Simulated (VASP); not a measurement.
These are PBE GGA, VASP's PBE PAW potentials (set 64) (plane waves; VASP) values and carry that method's errors.

VASP input:

File KPOINTS:
```
Automatic mesh
0
gamma
  10 7 1
0 0 0
```

### INCAR
```
ALGO=Normal
DIPOL=0.5 0.5 0.5
EDIFF=1E-6
ENCUT=400
GGA=PE
IDIPOL=3
ISMEAR=1
LASPH=.TRUE.
LCHARG=.FALSE.
LDIPOL=.TRUE.
LMAXMIX=6
LORBIT=11
LREAL=.FALSE.
LVHAR=.TRUE.
LWAVE=.FALSE.
NELM=100
NELMIN=4
PREC=Normal
SIGMA=0.1
SYSTEM=Ir(110) slab
```

### POSCAR
```
Ir(110) slab
1
    2.7377969646     0.0000000000     0.0000000000
    0.0000000000     3.8718296550     0.0000000000
    0.0000000000     0.0000000000    26.0755224481
Ir
8
Direct
  0.0000000000   0.0000000000   0.3214821087
  0.5000000000   0.5000000000   0.3656787651
  0.0000000000   0.0000000000   0.4222084421
  0.5000000000   0.5000000000   0.4747895861
  0.0000000000   0.0000000000   0.5252104139
  0.5000000000   0.5000000000   0.5777915579
  0.0000000000   0.0000000000   0.6343212349
  0.5000000000   0.5000000000   0.6785178913
```

POTCAR, in this order: Ir (PBE.64 set). Program: vasp_std. Read from the step before: WAVECAR.

Unless said otherwise, spin-orbit coupling is left out, though it shifts the bands of the heavy elements here.

Q: Predict the energy per atom (σ→0), band gap (on the k-mesh).

A: 
- energy per atom (σ→0) = -8.381 eV/atom
- band gap (on the k-mesh) = none (metal, semimetal or under 0.01 eV)

File OSZICAR:
```
...
DAV:   3    -0.670488522910E+02    0.98505E-01   -0.34964E-01  3932   0.448E+00    0.150E-01
DAV:   4    -0.670489811812E+02   -0.12889E-03   -0.49561E-03  2983   0.449E-01    0.639E-02
DAV:   5    -0.670489989905E+02   -0.17809E-04   -0.28625E-04  2712   0.125E-01    0.493E-02
DAV:   6    -0.670489954426E+02    0.35479E-05   -0.26291E-05  3263   0.381E-02    0.399E-02
DAV:   7    -0.670489922258E+02    0.32169E-05   -0.95880E-06  2859   0.277E-02    0.291E-02
DAV:   8    -0.670489878762E+02    0.43496E-05   -0.13813E-05  2817   0.300E-02    0.892E-03
DAV:   9    -0.670489876052E+02    0.27103E-06   -0.25875E-06  1438   0.127E-02
   1 F= -.67048988E+02 E0= -.67048636E+02  d E =-.105534E-02
```

The cell is a thin slab with vacuum, built from Ir (fcc): (110) face.
